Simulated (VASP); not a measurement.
Method: PBEsol GGA, VASP's PBE PAW potentials (set 64) (plane waves; VASP).

Gaps are without spin-orbit coupling.

```
Quantity                                              Result
---------------------------------------------  -------------
volume per atom                                29.34 Å³/atom
band gap (over mesh and band path)                   1.13 eV
smallest direct gap (over mesh and band path)        1.45 eV
Hill bulk modulus                                   540 kbar
Hill shear modulus                                  28.8 GPa
```

**Question.** Which relaxed crystal gives these values?
A) ZrO2, P4_2/nmc (137)
B) MgF2, P4_2/mnm (136)
C) AlSb, F-43m (216)
D) ZrO2, Fm-3m (225)

**Answer.** C, AlSb, F-43m (216)
